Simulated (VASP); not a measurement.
# GaAs in VASP 6.6.1, single-point calculation

INCAR

```
ISIF = 2
SIGMA = 0.02
LWAVE = .FALSE.
GGA = PE
NBANDS = 16
IMIX = 1
NELM = 96
ENCUT = 520
EDIFF = 1E-7
AMIX = 1.5
ISMEAR = -1
IBRION = -1
NSW = 0
LCHARG = .FALSE.
LREAL = .FALSE.
BMIX = 0.0001
LASPH = .TRUE.
PREC = Accurate
```

KPOINTS

```
KPOINTS created by Atomic Simulation Environment
0
Gamma
8 8 8
0 0 0
```

POSCAR

```
Ga As
 1.0000000000000000
     0.0000000000000000    2.8330850957000000    2.7905888192999999
     2.8330850957000000    0.0000000000000000    2.7905888192999999
     2.8330850957000000    2.8330850957000000    0.0000000000000000
 Ga  As
   1   1
Cartesian
  0.0000000000000000  0.0000000000000000  0.0000000000000000
  1.4165425478500000  1.4165425478500000  1.3952944096500000
```

The recommended PBE PAW datasets give the neutral cell 18 valence electrons.

Command

```
mpirun -np 1 vasp_std
```

OSZICAR

```
N       E                     dE             d eps       ncg     rms          rms(c)
DAV:   1     0.831204392973E+02    0.83120E+02   -0.90127E+03  1936   0.157E+03
DAV:   2    -0.195798752164E+01   -0.85078E+02   -0.81178E+02  2184   0.306E+02
DAV:   3    -0.829845052209E+01   -0.63405E+01   -0.63225E+01  2248   0.652E+01
DAV:   4    -0.839765389326E+01   -0.99203E-01   -0.99185E-01  2352   0.906E+00
DAV:   5    -0.839911160301E+01   -0.14577E-02   -0.14576E-02  2344   0.964E-01    0.293E+00
DAV:   6    -0.897782495379E+01   -0.57871E+00   -0.43082E+00  2784   0.347E+01    0.327E+00
DAV:   7    -0.125319490932E+02   -0.35541E+01   -0.24570E+01  2752   0.647E+01    0.756E+00
DAV:   8    -0.343083485592E+02   -0.21776E+02   -0.14111E+02  2632   0.351E+02    0.178E+01
DAV:   9    -0.349656396489E+03   -0.31535E+03   -0.22436E+03  3272   0.262E+02    0.994E+01
DAV:  10    -0.449630657032E+04   -0.41467E+04   -0.51180E+04  2648   0.158E+03    0.174E+02
...
DAV:  88    -0.101598416958E+05   -0.51358E+03   -0.90211E+04  3208   0.639E+02    0.307E+02
DAV:  89    -0.966814340622E+04    0.49170E+03   -0.72441E+04  2832   0.934E+02    0.306E+02
DAV:  90    -0.101551303035E+05   -0.48699E+03   -0.90042E+04  3192   0.629E+02    0.306E+02
DAV:  91    -0.965341388073E+04    0.50172E+03   -0.72402E+04  2832   0.928E+02    0.307E+02
DAV:  92    -0.101574177163E+05   -0.50400E+03   -0.90090E+04  3216   0.630E+02    0.307E+02
DAV:  93    -0.966805693461E+04    0.48936E+03   -0.72484E+04  2832   0.930E+02    0.311E+02
DAV:  94    -0.101553509778E+05   -0.48729E+03   -0.90055E+04  3200   0.623E+02    0.313E+02
DAV:  95    -0.966517338904E+04    0.49018E+03   -0.72536E+04  2832   0.934E+02    0.311E+02
DAV:  96    -0.101712419993E+05   -0.50607E+03   -0.90424E+04  3240   0.631E+02
   1 F= -.10171242E+05 E0= -.10171242E+05  d E =0.000000E+00
```

Standard output (part)

```
POSCAR found type information on POSCAR GaAs
 POSCAR found :  2 types and       2 ions
 LDA part: xc-table for (Slater+PW92), standard interpolation
 POSCAR, INCAR and KPOINTS ok, starting setup
 WAVECAR not read
 entering main loop
|     The electronic self-consistency was not achieved in the given           |
|     number of steps (NELM). The forces and other quantities evaluated       |
|     might not be reliable so examine the results carefully. If you find     |
|     spurious results, we suggest increasing NELM, if you were close to      |
|     convergence or switching to a different ALGO or adjusting the           |
|     density mixing parameters otherwise.                                    |
```

It didn't converge.

The fault: mixing far too strong.

The run took about 4.8 min on one core of a shared host (Intel Xeon Platinum 8488C) and held 0.19 GiB at most.
